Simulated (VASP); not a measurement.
A 63-atom supercell of MgO (rock salt) holds O vacancy in charge state +1. It is relaxed twice, with the total moment held at 1 and at 3 μB. The numbers are results of PBE GGA, VASP's PBE PAW potentials (set 64) (plane waves; VASP 6.6.1), not measurements. Run with PREC = Normal, LREAL = Auto, ISYM = 0, NELECT = 249.0, EDIFF = 1E-5, 400 eV cut-off, 1×1×1 Γ-centred mesh, Gaussian smearing of 0.050 eV, potentials Mg O.

The cell is charged, with a uniform compensating background. The supercell is sampled at Γ alone, which is coarse: total energies, pressure and levels can be off, energies of defects by several tenths of an eV.

### Question
Which spin state lies lower, and by how much?

### Answer
The state with 1 μB lies lower, by 4.98 eV.

The cell is a supercell with a defect, built from MgO (rock salt).
